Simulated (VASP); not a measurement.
# GeH2C in VASP: further runs

Runs on GeH2C. Level: PBE+D3(BJ). Tasks: single point.

Program: VASP 6.6.1. These are calculated values, not measurements. Logs are shortened: lines on timing, memory, paths and dates and some standing lists are left out, and cuts for length are marked.

### 1 The structure

The cell holds a slab with vacuum, 4 atoms: a = 3.201 Å, b = 3.201 Å, c = 32.000 Å, α = 90.00°, β = 90.00°, γ = 120.00°.

The cell was built by a generator and needn't be a form met in nature.

### 2 Single point, PBE+D3(BJ)

File INCAR:

```
  ALGO = Normal
  DIPOL = 0.5 0.5 0.497
  EDIFF = 1E-6
  ENCUT = 520
  GGA = PE
  IDIPOL = 3
  ISIF = 2
  ISMEAR = 0
  IVDW = 12
  LASPH = T
  LCHARG = F
  LDIPOL = T
  LREAL = F
  LWAVE = F
  NBANDS = 18
  NELM = 80
  PREC = Accurate
  SIGMA = 0.1
```

File KPOINTS:

```
k-points
0
Gamma
  9 9 1
```

File POSCAR:

```
GeH2C
1.0
    3.2006800000      0.0000000000      0.0000000000
   -1.6003400000      2.7718701894      0.0000000000
    0.0000000000      0.0000000000     32.0000000000
C Ge H
1 1 2
Direct
    0.3333333333      0.6666666667      0.5102083333
    0.6666666667      0.3333333333      0.4897916667
    0.3333333333      0.6666666667      0.5436458333
    0.6666666667      0.3333333333      0.4426041667
```

Potentials or basis: VASP PAW PBE potentials, release 64 (C, Ge_d, H).

Launch:

```bash
$ cat potpaw_PBE.64/C/POTCAR potpaw_PBE.64/Ge_d/POTCAR potpaw_PBE.64/H/POTCAR > POTCAR
$ mpirun -np 1 vasp_std > vasp.out
```

OUTCAR:

```text
EDIFF = 1E-6
   ENCUT = 520
   GGA = PE
   ISIF = 2
   ISMEAR = 0
   IVDW = 12
   LASPH = T
   LREAL = F
   NELM = 80
   PREC = Accurate
 IVDW          = 12

 ion  position               nearest neighbor table
   1  0.333  0.667  0.510-   3 1.07   2 1.96   2 1.96   2 1.96
   2  0.667  0.333  0.490-   4 1.51   1 1.96   1 1.96   1 1.96
   3  0.333  0.667  0.544-   1 1.07
   4  0.667  0.333  0.443-   2 1.51

  LATTYP: Found a hexagonal cell.
 ALAT       =     3.2006800000
 C/A-ratio  =     9.9978754515

  Lattice vectors:

 A1 = (   3.2006800000,   0.0000000000,   0.0000000000)
 A2 = (  -1.6003400000,   2.7718701894,   0.0000000000)
 A3 = (   0.0000000000,   0.0000000000,  32.0000000000)

Analysis of symmetry for initial positions (statically):
=====================================================================
 Subroutine PRICEL returns:
 Original cell was already a primitive cell.

 Routine SETGRP: Setting up the symmetry group for a
 hexagonal supercell.

 Subroutine GETGRP returns: Found  6 space group operations
 (whereof  6 operations were pure point group operations)
 out of a pool of 24 trial point group operations.

The static configuration has the point symmetry C_3v.

Analysis of symmetry for dynamics (positions and initial velocities):
=====================================================================
 Subroutine PRICEL returns:
 Original cell was already a primitive cell.

 Routine SETGRP: Setting up the symmetry group for a
 hexagonal supercell.

 Subroutine GETGRP returns: Found  6 space group operations
 (whereof  6 operations were pure point group operations)
 out of a pool of 24 trial point group operations.

The dynamic configuration has the point symmetry C_3v.

 Subroutine INISYM returns: Found  6 space group operations
 (whereof  6 operations are pure point group operations),
 and found     1 'primitive' translations

----------------------------------------------------------------------------------------

                                     Primitive cell

  volume of cell :     283.8998

  direct lattice vectors                    reciprocal lattice vectors
     3.200680000  0.000000000  0.000000000     0.312433608  0.180383628  0.000000000
    -1.600340000  2.771870189  0.000000000     0.000000000  0.360767255  0.000000000
     0.000000000  0.000000000 32.000000000     0.000000000  0.000000000  0.031250000

  length of vectors
     3.200680000  3.200680000 32.000000000     0.360767255  0.360767255  0.031250000

  position of ions in fractional coordinates (direct lattice)
     0.333333333  0.666666667  0.510208333
     0.666666667  0.333333333  0.489791667
     0.333333333  0.666666667  0.543645833
     0.666666667  0.333333333  0.442604167

  ion indices of the primitive-cell ions
   primitive index   ion index
                 1           1
                 2           2
                 3           3
                 4           4

----------------------------------------------------------------------------------------

 KPOINTS: k-points

Automatic generation of k-mesh.
 Grid dimensions read from file:
 generate k-points for:    9    9    1

 Generating k-lattice:

  Cartesian coordinates                     Fractional coordinates (reciprocal lattice)
     0.034714845  0.020042625  0.000000000     0.111111111 -0.000000000  0.000000000
     0.000000000  0.040085251  0.000000000     0.000000000  0.111111111  0.000000000
     0.000000000  0.000000000  0.031250000     0.000000000  0.000000000  1.000000000

  Length of vectors
     0.040085251  0.040085251  0.031250000

  Shift w.r.t. Gamma in fractional coordinates (k-lattice)
     0.000000000  0.000000000  0.000000000

 Subroutine IBZKPT returns following result:
 ===========================================

 Found     12 irreducible k-points:

 Following reciprocal coordinates:
            Coordinates               Weight
  0.000000  0.000000  0.000000      1.000000
  0.111111  0.000000  0.000000      6.000000
  0.222222  0.000000  0.000000      6.000000
  0.333333  0.000000  0.000000      6.000000
  0.444444  0.000000  0.000000      6.000000
  0.111111  0.111111  0.000000      6.000000
  0.222222  0.111111  0.000000     12.000000
  0.333333  0.111111  0.000000     12.000000
  0.444444  0.111111  0.000000      6.000000
  0.222222  0.222222  0.000000      6.000000
  0.333333  0.222222  0.000000     12.000000
  0.333333  0.333333  0.000000      2.000000
   k-points           NKPTS =     12   k-points in BZ     NKDIM =     12   number of bands    NBANDS=     18
   number of dos      NEDOS =    301   number of ions     NIONS =      4
   total plane-waves  NPLWV = 138240
   dimension x,y,z NGX =    24 NGY =   24 NGZ =  240
   dimension x,y,z NGXF=    48 NGYF=   48 NGZF=  480
   ions per type =               1   1   2
   NGX,Y,Z   is equivalent  to a cutoff of  12.47, 12.47, 12.47 a.u.
   NGXF,Y,Z  is equivalent  to a cutoff of  24.93, 24.93, 24.94 a.u.
 SYSTEM =  unknown system
   PREC   = accura    normal or accurate (medium, high low for compatibility)
   ISTART =      0    job   : 0-new  1-cont  2-samecut
   ICHARG =      2    charge: 1-file 2-atom 10-const
   ISPIN  =      1    spin polarized calculation?
   LNONCOLLINEAR =      F non collinear calculations
   LSORBIT =      F    spin-orbit coupling
   LASPH  =      T    aspherical Exc in radial PAW
   ENCUT  =  520.0 eV  38.22 Ry    6.18 a.u.   5.95  5.95 59.50*2*pi/ulx,y,z
   NELM   =     80;   NELMIN=  2; NELMDL= -5     # of ELM steps
   EDIFF  = 0.1E-05   stopping-criterion for ELM
   LREAL  =      F    real-space projection
   EDIFFG = 0.1E-04   stopping-criterion for IOM
   NSW    =      0    number of steps for IOM
   IBRION =     -1    ionic relax: 0-MD 1-quasi-New 2-CG
   NFREE  =      0    steps in history (QN), initial steepest desc. (CG)
   ISIF   =      2    stress and relaxation
   ISYM   =      2    0-nonsym 1-usesym 2-fastsym
   POTIM  = 0.5000    time-step for ionic-motion
   TEBEG  =    0.0;   TEEND  =   0.0 temperature during run
   PSTRESS=    0.0 pullay stress
   NELECT =      20.0000    total number of electrons
   NUPDOWN=      -1.0000    fix difference up-down
   EMIN   =  10.00;   EMAX   =-10.00  energy-range for DOS
   EFERMI =   0.00;   METHOD = LEGACY
   ISMEAR =     0;   SIGMA  =   0.10  broadening in eV -4-tet -1-fermi 0-gaus
   EFERMI_NEDOS =   21; number of points for ismear=-14 and -15
   IALGO  =     38    algorithm
   IMIX   =      4    mixing-type and parameters
     AMIX     =   0.40;   BMIX     =  1.00
     AMIX_MAG =   1.60;   BMIX_MAG =  1.00
  volume/ion in A,a.u.               =      70.97       478.96
  Fermi-wavevector in a.u.,A,eV,Ry     =   0.676129  1.277699  6.219916  0.457151
  Thomas-Fermi vector in A             =   1.753351
   LORBIT       =      0    0 simple, 1 ext, 2 COOP (PROOUT), +10 PAW based schemes
   GGA     = PE    functional components
   LHFCALC =     F    Hartree Fock is set to
   AEXX    =    0.0000 exact exchange contribution
   IVDW    =    12    specifies the selected vdW correction
   LEPSILON=     F    determine dielectric tensor
   LRPA    =     F    only Hartree local field effects (RPA)
 non-spin polarized calculation
 Gauss-broadening in eV      SIGMA  =   0.10
  energy-cutoff  :      520.00
  volume of cell :      283.90
 maximum number of plane-waves:      7699
 NGX is ok and might be reduce to    24
   NGX = 11   NGY = 11   NGZ =119

 dipolmoment           0.000000      0.000000      0.007281 electrons x Angstroem

 number of electron      20.0000003 magnetization

 dipolmoment           0.000000      0.000000     -0.057250 electrons x Angstroem

 Free energy of the ion-electron system (eV)
  ---------------------------------------------------
  ext. energy  EPLUGINS =         0.00000000
  ---------------------------------------------------
  free energy    TOTEN  =       -19.93043957 eV

  energy without entropy =      -19.93043957  energy(sigma->0) =      -19.93043957

 E-fermi :  -3.0597     XC(G=0):  -1.7041

 val. band max:       -3.5478300334   @ k =   0.0000   0.0000   0.0000
 cond. band min:      -0.3168702873   @ k =   0.0000   0.0000   0.0000
 fundamental gap:      3.2309597461
 Fermi energy:        -3.0596648680

 k-point     1 :       0.0000    0.0000    0.0000
  band No.  band energies     occupation
      1     -27.1189      2.00000
      2     -27.0847      2.00000
      3     -27.0847      2.00000
      4     -26.9991      2.00000
      5     -26.9991      2.00000
      6     -17.6242      2.00000
[... 10 lines left out ...]
     17       2.0187      0.00000
     18       2.6381      0.00000

 k-point     2 :       0.1111    0.0000    0.0000
  band No.  band energies     occupation
      1     -27.1156      2.00000
      2     -27.0855      2.00000
      3     -27.0778      2.00000
      4     -27.0024      2.00000
      5     -26.9990      2.00000
      6     -17.4327      2.00000
[... 10 lines left out ...]
     17       2.2645      0.00000
     18       2.8050      0.00000

 k-point     3 :       0.2222    0.0000    0.0000
  band No.  band energies     occupation
      1     -27.1141      2.00000
      2     -27.0813      2.00000
      3     -27.0616      2.00000
      4     -27.0103      2.00000
      5     -26.9973      2.00000
      6     -16.8723      2.00000
[... 10 lines left out ...]
     17       2.9408      0.00000
     18       3.3779      0.00000

 k-point     4 :       0.3333    0.0000    0.0000
  band No.  band energies     occupation
      1     -27.1208      2.00000
      2     -27.0699      2.00000
      3     -27.0466      2.00000
      4     -27.0180      2.00000
      5     -26.9917      2.00000
      6     -16.0096      2.00000
[... 10 lines left out ...]
     17       3.8425      0.00000
     18       4.1526      0.00000

 k-point     5 :       0.4444    0.0000    0.0000
  band No.  band energies     occupation
      1     -27.1267      2.00000
      2     -27.0628      2.00000
      3     -27.0400      2.00000
      4     -27.0212      2.00000
      5     -26.9849      2.00000
      6     -15.1238      2.00000
[... 10 lines left out ...]
     17       5.1932      0.00000
     18       5.4633      0.00000

 k-point     6 :       0.1111    0.1111    0.0000
  band No.  band energies     occupation
      1     -27.1116      2.00000
      2     -27.0862      2.00000
      3     -27.0654      2.00000
      4     -27.0077      2.00000
      5     -26.9984      2.00000
      6     -17.0563      2.00000
[... 10 lines left out ...]
     17       2.6765      0.00000
     18       3.0532      0.00000

 k-point     7 :       0.2222    0.1111    0.0000
  band No.  band energies     occupation
      1     -27.1121      2.00000
      2     -27.0795      2.00000
      3     -27.0509      2.00000
      4     -27.0148      2.00000
      5     -26.9955      2.00000
      6     -16.3383      2.00000
[... 10 lines left out ...]
     17       3.5666      0.00000
     18       3.8744      0.00000

 k-point     8 :       0.3333    0.1111    0.0000
  band No.  band energies     occupation
      1     -27.1177      2.00000
      2     -27.0677      2.00000
      3     -27.0437      2.00000
      4     -27.0192      2.00000
      5     -26.9902      2.00000
      6     -15.4155      2.00000
[... 10 lines left out ...]
     17       4.6966      0.00000
     18       4.9322      0.00000

 k-point     9 :       0.4444    0.1111    0.0000
  band No.  band energies     occupation
      1     -27.1205      2.00000
      2     -27.0627      2.00000
      3     -27.0421      2.00000
      4     -27.0201      2.00000
      5     -26.9874      2.00000
      6     -14.8509      2.00000
[... 10 lines left out ...]
     17       5.6098      0.00000
     18       5.6453      0.00000

 k-point    10 :       0.2222    0.2222    0.0000
  band No.  band energies     occupation
      1     -27.1064      2.00000
      2     -27.0759      2.00000
      3     -27.0458      2.00000
      4     -27.0172      2.00000
      5     -26.9943      2.00000
      6     -15.5341      2.00000
[... 10 lines left out ...]
     17       4.4399      0.00000
     18       4.8379      0.00000

 k-point    11 :       0.3333    0.2222    0.0000
  band No.  band energies     occupation
      1     -27.1049      2.00000
      2     -27.0671      2.00000
      3     -27.0472      2.00000
      4     -27.0161      2.00000
      5     -26.9959      2.00000
      6     -14.7466      2.00000
[... 10 lines left out ...]
     17       5.6795      0.00000
     18       5.8838      0.00000

 k-point    12 :       0.3333    0.3333    0.0000
  band No.  band energies     occupation
      1     -27.0966      2.00000
      2     -27.0664      2.00000
      3     -27.0510      2.00000
      4     -27.0088      2.00000
      5     -27.0055      2.00000
      6     -14.4179      2.00000
[... 10 lines left out ...]
     17       6.7334      0.00000
     18       6.9893      0.00000

------------------------ aborting loop because EDIFF is reached ----------------------------------------

 vacuum level on the upper side and lower side of the slab       (xc-potential included)        -0.581         0.567

 Edisp (eV)   -0.32899

 E8    (eV) :    -0.1237

  FORCE on cell =-STRESS in cart. coord.  units (eV):
  Direction    XX          YY          ZZ          XY          YZ          ZX
  --------------------------------------------------------------------------------------
  -------------------------------------------------------------------------------------
  Total       0.98132     0.98132     1.65787     0.00000     0.00000     0.00000
  in kB       5.53805     5.53805     9.35610     0.00000     0.00000     0.00000
  external pressure =        6.81 kB  Pullay stress =        0.00 kB

 VOLUME and BASIS-vectors are now :
 -----------------------------------------------------------------------------
  energy-cutoff  :      520.00
  volume of cell :      283.90
      direct lattice vectors                 reciprocal lattice vectors
     3.200680000  0.000000000  0.000000000     0.312433608  0.180383628  0.000000000
    -1.600340000  2.771870189  0.000000000     0.000000000  0.360767255  0.000000000
     0.000000000  0.000000000 32.000000000     0.000000000  0.000000000  0.031250000

 POSITION                                       TOTAL-FORCE (eV/Angst)
 -----------------------------------------------------------------------------------
     -0.00000      1.84791     16.32667        -0.000000     -0.000000     -1.342207
      1.60034      0.92396     15.67333         0.000000      0.000000      0.892278
     -0.00000      1.84791     17.39667        -0.000000     -0.000000      1.006039
      1.60034      0.92396     14.16333        -0.000000     -0.000000     -0.556109
 -----------------------------------------------------------------------------------
    total drift:                               -0.000000      0.000000      0.001793

  FREE ENERGIE OF THE ION-ELECTRON SYSTEM (eV)
  ---------------------------------------------------
  free  energy   TOTEN  =       -20.2594319450 eV

  energy  without entropy=      -20.2594319450  energy(sigma->0) =      -20.25943195

 vacuum level on the upper side and lower side of the slab         0.448         1.615
```

Wall time 77 s (1 thread of Intel Xeon Platinum 8259CL at 2.50GHz (Skylake/Cascade Lake), shared host); peak memory 0.4 GiB.

What came out:

| Property | Result |
| --- | --- |
| Free energy | -20.2594 eV |
| Largest force | 1.342 eV/Å |
| Band gap on the k mesh | 3.23 eV, direct |
| Dispersion energy per atom | -0.082 eV |

Forces on the atoms (eV/Å):
```
C    0.000  0.000 -1.342
Ge   0.000  0.000  0.892
H    0.000  0.000  1.006
H    0.000  0.000 -0.556
```

Levels at points of the mesh, in eV from the valence-band top:
| k point | band 6 | band 7 | band 8 | band 9 | band 10 | band 11 | band 12 | band 13 | band 14 | band 15 |
| --- | --- | --- | --- | --- | --- | --- | --- | --- | --- | --- |
| (0.00, 0.00, 0.00) | -14.08 | -7.99 | -3.05 | 0.00 | 0.00 | 3.23 | 4.09 | 4.40 | 4.68 | 4.82 |

### 3 Single point, PBE+D3(BJ) (the lower layer alone in the bilayer's cell)

File INCAR:

```
ALGO = Normal ; DIPOL = 0.5 0.5 0.260
EDIFF = 1E-6 ; ENCUT = 520
GGA = PE ; IDIPOL = 3
ISIF = 2 ; ISMEAR = 0
IVDW = 12 ; LASPH = T
LCHARG = F ; LDIPOL = T
LREAL = F ; LWAVE = F
NBANDS = 18 ; NELM = 60
PREC = Accurate ; SIGMA = 0.05
```

KPOINTS is that of step 2.

File POSCAR:

```
GeH2C
1.0
    3.2525142890      0.0000000000      0.0000000000
   -1.6262571445      2.8167600005      0.0000000000
    0.0000000000      0.0000000000     24.0243773184
C Ge H
1 1 2
Direct
    0.3333333333      0.6666666667      0.2772449295
    0.6666666667      0.3333333333      0.2516889413
    0.3333333333      0.6666666667      0.3230963515
    0.6666666667      0.3333333333      0.1873097454
```

Potentials or basis: VASP PAW PBE potentials, release 64 (C, Ge_d, H).

Launch:

```bash
$ cat potpaw_PBE.64/C/POTCAR potpaw_PBE.64/Ge_d/POTCAR potpaw_PBE.64/H/POTCAR > POTCAR
$ mpirun -np 1 vasp_std > vasp.out
```

Run time: 42 s. Hardware: 1 thread of Intel Xeon Platinum 8488C (Sapphire Rapids), shared host; peak memory 0.34 GiB.

Results (log left out):

* Free energy: -20.3072 eV
* Largest force: 0.033 eV/Å
* Band gap on the k mesh: 3.34 eV, direct
* Dispersion energy per atom: -0.079 eV

Forces on the atoms (eV/Å):
```
C    0.000  0.000 -0.033
Ge   0.000  0.000 -0.023
H    0.000  0.000  0.025
H    0.000  0.000  0.031
```

Levels at points of the mesh, in eV from the valence-band top:
| k point | band 8 | band 9 | band 10 | band 11 | band 12 | band 13 |
| --- | --- | --- | --- | --- | --- | --- |
| (0.00, 0.00, 0.00) | -2.56 | 0.00 | 0.00 | 3.34 | 4.24 | 4.61 |
